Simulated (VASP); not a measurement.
Computed with PBE GGA, VASP's PBE PAW potentials (set 64) (plane waves; VASP).

A VASP calculation is set up with these files.

**INCAR**
```
LMAXMIX = 4
LREAL = F   ! projection in real space or not
EDIFF = 1E-6   ! SCF stop (eV)
IBRION = 2
LASPH = T
PSTRESS = 450
PREC = Accurate
ISMEAR = 1   ! Methfessel-Paxton
SIGMA = 0.1   ! width (eV)
LWAVE = F
NSW = 40
NELM = 100   ! most electronic steps
ENCUT = 500   ! plane-wave cut-off (eV)
EDIFFG = -0.02   ! ionic stop
ALGO = Normal   ! blocked Davidson
LCHARG = F
SYSTEM = Sb
GGA = PE
ISIF = 3   ! ions, shape and volume
```

POSCAR:
```
Sb
1.0
  2.2880435477  -2.3923323831  -0.6954112343
  2.2880435477   2.3923323831  -0.6954112343
  0.9829792471   0.0000000000   3.2374883542
Sb
2
Cart
  1.3898239984  -0.0000000000   0.4616917807
  4.1692423441  -0.0000000000   1.3849741049
```

File KPOINTS:
```
Regular mesh
0
G
  11 11 11
0 0 0
```

POTCAR, in this order: Sb (PBE.64 set). Program: vasp_std.

The run wrote:

### OSZICAR
```
       N       E                     dE             d eps       ncg     rms          rms(c)
DAV:   1     0.409941618407E+02    0.40994E+02   -0.37288E+03  6588   0.880E+02
DAV:   2    -0.493967857478E+01   -0.45934E+02   -0.44470E+02  8980   0.137E+02
DAV:   3    -0.626607973789E+01   -0.13264E+01   -0.13007E+01  8170   0.273E+01
DAV:   4    -0.627539374955E+01   -0.93140E-02   -0.93072E-02  8006   0.260E+00
DAV:   5    -0.627545986968E+01   -0.66120E-04   -0.66117E-04  7766   0.225E-01    0.469E+00
DAV:   6    -0.626003920914E+01    0.15421E-01   -0.68867E-04  7769   0.256E-01    0.283E+00
DAV:   7    -0.625111581425E+01    0.89234E-02   -0.15810E-03  6973   0.373E-01    0.511E-02
DAV:   8    -0.625109308931E+01    0.22725E-04   -0.66130E-05  7803   0.581E-02    0.996E-03
DAV:   9    -0.625109076348E+01    0.23258E-05   -0.22907E-06  7073   0.119E-02    0.223E-03
DAV:  10    -0.625108963915E+01    0.11243E-05   -0.20074E-07  3951   0.378E-03    0.214E-03
DAV:  11    -0.625109006500E+01   -0.42585E-06   -0.19495E-08  3807   0.129E-03
   1 F= 0.46221864E+01 E0= 0.46224477E+01  d E =0.462219E+01
```

### OUTCAR
```
------------------------ aborting loop because EDIFF is reached ----------------------------------------
  FORCE on cell =-STRESS in cart. coord.  units (eV):
  Direction    XX          YY          ZZ          XY          YZ          ZX
  --------------------------------------------------------------------------------------
  Total       10.8828536     10.8605635     10.8628046      0.0000000      0.0000000      0.0018431
  in kB      450.3963571    449.4738619    449.5666123      0.0000000      0.0000000      0.0762772
  external PRESSURE =      -0.1877229 kB  Pullay stress =     450.0000000 kB
  volume of cell :       38.71
      direct lattice vectors                 reciprocal lattice vectors
     2.288043548 -2.392332383 -0.695411234     0.200065053 -0.209001058 -0.060744557
     2.288043548  2.392332383 -0.695411234     0.200065053  0.209001058 -0.060744557
     0.982979247  0.000000000  3.237488354     0.085947790  0.000000000  0.282785606
 POSITION                                       TOTAL-FORCE (eV/Angst)
 -----------------------------------------------------------------------------------
      1.38982      0.00000      0.46169        -0.000858      0.000000     -0.000378
      4.16924      0.00000      1.38497         0.000858      0.000000      0.000378
 -----------------------------------------------------------------------------------
    total drift:                               -0.000000     -0.000000     -0.000000
  FREE ENERGIE OF THE ION-ELECTRON SYSTEM (eV)
  ---------------------------------------------------
  free  energy   TOTEN  =        -6.2510900650 eV

  energy  without entropy=       -6.2503061917  energy(sigma->0) =       -6.25082877
  enthalpy is  TOTEN    =         4.6221864478 eV   P V=       10.8732765128

 reached required accuracy - stopping structural energy minimisation
```
(Selected blocks of OUTCAR.)

OUTCAR:
```
 val. band max:       13.5592349998   @ k =  -0.1818  -0.4545   0.4545

 cond. band min:      13.6639454643   @ k =  -0.3636   0.2727   0.0000


 Fermi energy:        13.6588700232

 k-point     1 :       0.0000    0.0000    0.0000
  band No.  band energies     occupation
      1      -2.4754      2.00000
      2       9.8309      2.00000
      3      10.5991      2.00000
      4      10.6040      2.00000
      5      10.6082      2.00000
      6      15.6963      0.00000
      7      15.6991      0.00000
      8      22.0972      0.00000
      9      22.1068      0.00000

 k-point     2 :       0.0909   -0.0000    0.0000
  band No.  band energies     occupation
      1      -2.3593      2.00000
      2       8.5224      2.00000
      3      10.7330      2.00000
      4      10.7394      2.00000
      5      11.3507      2.00000
      6      15.7805      0.00000
      7      16.5256      0.00000
      8      21.4192      0.00000
      9      21.4261      0.00000

 k-point     3 :       0.1818   -0.0000    0.0000
  band No.  band energies     occupation
      1      -2.0110      2.00000
      2       6.6811      2.00000
      3      11.1306      2.00000
      4      11.1370      2.00000
      5      11.9879      2.00000
      6      16.0315      0.00000
      7      18.5184      0.00000
      8      19.9252      0.00000
      9      19.9281      0.00000

 k-point     4 :       0.2727    0.0000    0.0000
  band No.  band energies     occupation
      1      -1.4300      2.00000
      2       4.8605      2.00000
      3      11.7851      2.00000
      4      11.7914      2.00000
      5      12.5969      2.00000
      6      16.4514      0.00000
      7      18.2579      0.00000
      8      18.2629      0.00000
      9      18.2994      0.00000

 k-point     5 :       0.3636    0.0000    0.0000
  band No.  band energies     occupation
      1      -0.6166      2.00000
      2       3.1829      2.00000
      3      12.6838      2.00000
...
```

Unless said otherwise, spin-orbit coupling is left out, though it shifts the bands of the heavy elements here.

The compound is Sb in the a7 structure. It was relaxed first under an external pressure of 45 GPa.
